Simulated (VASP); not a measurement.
The input files of a VASP run:

### KPOINTS
```
Automatic mesh
0
Monkhorst-Pack
7 6 3
0 0 0
```

**POSCAR**
```
EuO
1
    0.0000000000     2.6214000000     2.6214000000
    2.6214000000     0.0000000000     2.6214000000
    2.6214000000     2.6214000000     0.0000000000
Eu O
1 1
Direct
  0.0000000000   0.0000000000   0.0000000000
  0.5000000000   0.5000000000   0.5000000000
```

INCAR:
```
SYSTEM = EuO
PREC = Accurate
ENCUT = 520
EDIFF = 1E-6
NELM = 100
ALGO = Normal
LREAL = .FALSE.
LASPH = .TRUE.
ISMEAR = 0
SIGMA = 0.05
GGA = PE
LMAXMIX = 6
LWAVE = .FALSE.
LCHARG = .FALSE.
ISIF = 2
```

POTCAR, in this order: Eu_2 O (PBE.64 set). Program: vasp_std.

What VASP printed:

File standard output:
```
 POSCAR found type information on POSCAR EuO
 POSCAR found :  2 types and       2 ions
 Reading from existing POTCAR
 Reading from existing POTCAR
 LDA part: xc-table for (Slater+PW92), standard interpolation

 -----------------------------------------------------------------------------
|                                                                             |
|           W    W    AA    RRRRR   N    N  II  N    N   GGGG   !!!           |
|           W    W   A  A   R    R  NN   N  II  NN   N  G    G  !!!           |
|           W    W  A    A  R    R  N N  N  II  N N  N  G       !!!           |
|           W WW W  AAAAAA  RRRRR   N  N N  II  N  N N  G  GGG   !            |
|           WW  WW  A    A  R   R   N   NN  II  N   NN  G    G                |
|           W    W  A    A  R    R  N    N  II  N    N   GGGG   !!!           |
|                                                                             |
|     Your reciprocal lattice and k-lattice belong to different lattice       |
|     classes:                                                                |
|                                                                             |
|        The reciprocal lattice is body-centered cubic,                       |
|        whereas your k-lattice is triclinic.                                 |
|                                                                             |
|     Results are often still useful ...                                      |
|                                                                             |
 -----------------------------------------------------------------------------

 POSCAR, INCAR and KPOINTS ok, starting setup
 WAVECAR not read
 entering main loop
       N       E                     dE             d eps       ncg     rms          rms(c)
DAV:   1     0.968284269219E+02    0.96828E+02   -0.62520E+03  1442   0.119E+03
DAV:   2    -0.430555967542E+01   -0.10113E+03   -0.94898E+02  2146   0.320E+02
DAV:   3    -0.147233258292E+02   -0.10418E+02   -0.10199E+02  2193   0.992E+01
DAV:   4    -0.149389073756E+02   -0.21558E+00   -0.21501E+00  2200   0.120E+01
DAV:   5    -0.149412739918E+02   -0.23666E-02   -0.23658E-02  2078   0.101E+00    0.124E+01
DAV:   6    -0.131398134108E+02    0.18015E+01   -0.14719E+01  2225   0.281E+01    0.129E+01
DAV:   7    -0.129901003912E+02    0.14971E+00   -0.84729E-01  2215   0.790E+00    0.750E+00
DAV:   8    -0.129952911975E+02   -0.51908E-02   -0.87297E-02  2163   0.411E+00    0.722E-01
DAV:   9    -0.129945676540E+02    0.72354E-03   -0.35248E-03  1968   0.697E-01    0.128E-01
DAV:  10    -0.129951795769E+02   -0.61192E-03   -0.66780E-04  1952   0.284E-01    0.878E-02
DAV:  11    -0.129952224483E+02   -0.42871E-04   -0.13486E-04  2213   0.138E-01    0.214E-02
DAV:  12    -0.129952286846E+02   -0.62363E-05   -0.15620E-05  1608   0.360E-02    0.335E-03
DAV:  13    -0.129952288238E+02   -0.13913E-06   -0.81903E-07  1233   0.932E-03
   1 F= -.12995229E+02 E0= -.12995229E+02  d E =-.281028E-13
```

File OUTCAR:
```
------------------------ aborting loop because EDIFF is reached ----------------------------------------
  FORCE on cell =-STRESS in cart. coord.  units (eV):
  Direction    XX          YY          ZZ          XY          YZ          ZX
  --------------------------------------------------------------------------------------
  Total       -2.7244033     -2.7244033     -2.7244033     -0.0000000      0.0000000     -0.0000000
  in kB     -121.1579998   -121.1579998   -121.1579998     -0.0000000      0.0000000     -0.0000000
  external PRESSURE =    -121.1579998 kB  Pullay stress =       0.0000000 kB
  volume of cell :       36.03
      direct lattice vectors                 reciprocal lattice vectors
     0.000000000  2.621400000  2.621400000    -0.190737774  0.190737774  0.190737774
     2.621400000  0.000000000  2.621400000     0.190737774 -0.190737774  0.190737774
     2.621400000  2.621400000  0.000000000     0.190737774  0.190737774 -0.190737774
  FREE ENERGIE OF THE ION-ELECTRON SYSTEM (eV)
  ---------------------------------------------------
  free  energy   TOTEN  =       -12.9952288238 eV

  energy  without entropy=      -12.9952288238  energy(sigma->0) =      -12.99522882
```
(Selected blocks of OUTCAR.)

Question: Read input and log: which fault does this run have?
A) LEPSILON was set with a meta-GGA
B) NSW = 0, so the ions never move
C) NSW is too small for the relaxation to finish
D) the mesh has unequal divisions along equivalent axes and breaks the lattice's symmetry

Answer: D, the mesh has unequal divisions along equivalent axes and breaks the lattice's symmetry. The run ends without an error. Against the sound run, the energy per atom (σ→0) increases by 0.002 eV/atom; the pressure decreases by 0.02 GPa; the band gap increases by 0.11 eV.

To mend it, correct KPOINTS.
KPOINTS:
```
Automatic mesh
0
Gamma
7 7 7
0 0 0
```
The mended run (PBE GGA, plane waves, VASP's PBE PAW potentials (set 64)) converges, and its OSZICAR ends with
```
   1 F= -.12998420E+02 E0= -.12998420E+02  d E =-.241095E-15
```

The compound is EuO in the rock salt structure. The cell was not relaxed at this level. The 4f electrons are frozen in the core of the lanthanide potential, so 4f levels, which can set the real gap, and their magnetism are missing.
